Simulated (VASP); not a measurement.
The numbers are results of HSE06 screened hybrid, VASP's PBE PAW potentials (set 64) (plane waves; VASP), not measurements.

Input for VASP

### KPOINTS
```
Regular mesh
0
Gamma
 4 4 4
0 0 0
```

INCAR:
```
SYSTEM = C2Si6
PREC = Accurate
ENCUT = 500
EDIFF = 1E-6
NELM = 60
ALGO = Normal
LREAL = .FALSE.
LASPH = .TRUE.
ISMEAR = 0
SIGMA = 0.05
GGA = PE
HFSCREEN = 0.2
AEXX = 0.25
LHFCALC = .TRUE.
PRECFOCK = Fast
ISYM = 3
LWAVE = .FALSE.
LCHARG = .FALSE.
ISIF = 2
```

POSCAR:
```
C2Si6
1
    5.1503926505     0.1837377933     0.1837377933
    0.1837377933     5.1503926505     0.1837377933
    0.1837377933     0.1837377933     5.1503926505
C Si
2 6
Direct
  0.9428013420   0.9428013420   0.9428013420
  0.3071986580   0.3071986580   0.3071986580
  0.4819321004   0.4819321004   0.0334791044
  0.7680678996   0.7680678996   0.2165208956
  0.4819321004   0.0334791044   0.4819321004
  0.7680678996   0.2165208956   0.7680678996
  0.0334791044   0.4819321004   0.4819321004
  0.2165208956   0.7680678996   0.7680678996
```

POTCAR, in this order: C Si (PBE.64 set). Program: vasp_std. Read from the step before: WAVECAR.

What VASP printed:

File OSZICAR:
```
       N       E                     dE             d eps       ncg     rms          rms(c)
DAV:   1    -0.560218342232E+02   -0.56022E+02   -0.13709E+00   546   0.771E+00    0.610E+00
DAV:   2    -0.560319110336E+02   -0.10077E-01   -0.50584E-02   624   0.139E+00    0.407E+00
DAV:   3    -0.560302319059E+02    0.16791E-02   -0.30534E-03   626   0.338E-01    0.244E+00
DAV:   4    -0.560294085985E+02    0.82331E-03   -0.37541E-04   632   0.127E-01    0.142E+00
DAV:   5    -0.560291298609E+02    0.27874E-03   -0.16415E-04   619   0.762E-02    0.803E-01
DAV:   6    -0.560290384435E+02    0.91417E-04   -0.34611E-05   606   0.340E-02    0.458E-01
DAV:   7    -0.560290069866E+02    0.31457E-04   -0.11037E-05   601   0.209E-02    0.261E-01
DAV:   8    -0.560289977549E+02    0.92317E-05   -0.46287E-06   611   0.137E-02    0.148E-01
DAV:   9    -0.560289951825E+02    0.25724E-05   -0.11605E-06   363   0.722E-03    0.851E-02
DAV:  10    -0.560289946601E+02    0.52239E-06   -0.72939E-07   338   0.544E-03
   1 F= -.56028995E+02 E0= -.56028166E+02  d E =-.165638E-02
```

OUTCAR:
```
------------------------ aborting loop because EDIFF is reached ----------------------------------------
  FORCE on cell =-STRESS in cart. coord.  units (eV):
  Direction    XX          YY          ZZ          XY          YZ          ZX
  --------------------------------------------------------------------------------------
  Total       -1.9251827     -1.9251827     -1.9251827      0.3314929      0.3314929      0.3314929
  in kB      -22.6612183    -22.6612183    -22.6612183      3.9019849      3.9019849      3.9019849
  external PRESSURE =     -22.6612183 kB  Pullay stress =       0.0000000 kB
  volume of cell :      136.11
      direct lattice vectors                 reciprocal lattice vectors
     5.150392650  0.183737793  0.183737793     0.194638310 -0.006704451 -0.006704451
     0.183737793  5.150392650  0.183737793    -0.006704451  0.194638310 -0.006704451
     0.183737793  0.183737793  5.150392650    -0.006704451 -0.006704451  0.194638310
 POSITION                                       TOTAL-FORCE (eV/Angst)
 -----------------------------------------------------------------------------------
      5.20225      5.20225      5.20225        -0.052993     -0.052993     -0.052993
      1.69508      1.69508      1.69508         0.052993      0.052993      0.052993
      2.57684      2.57684      0.34953        -0.045637     -0.045637      0.047078
      4.13676      4.13676      1.39741         0.045637      0.045637     -0.047078
      2.57684      0.34953      2.57684        -0.045637      0.047078     -0.045637
      4.13676      1.39741      4.13676         0.045637     -0.047078      0.045637
      0.34953      2.57684      2.57684         0.047078     -0.045637     -0.045637
      1.39741      4.13676      4.13676        -0.047078      0.045637      0.045637
 -----------------------------------------------------------------------------------
    total drift:                                0.000000      0.000000     -0.000000
  FREE ENERGIE OF THE ION-ELECTRON SYSTEM (eV)
  ---------------------------------------------------
  free  energy   TOTEN  =       -56.0289946601 eV

  energy  without entropy=      -56.0273382796  energy(sigma->0) =      -56.02816647

  exchange ACFDT corr.  =         0.00000000  see jH, gK, PRB 81, 115126
```
(Selected blocks of OUTCAR.)

The cell's shape comes from a PBE relaxation.
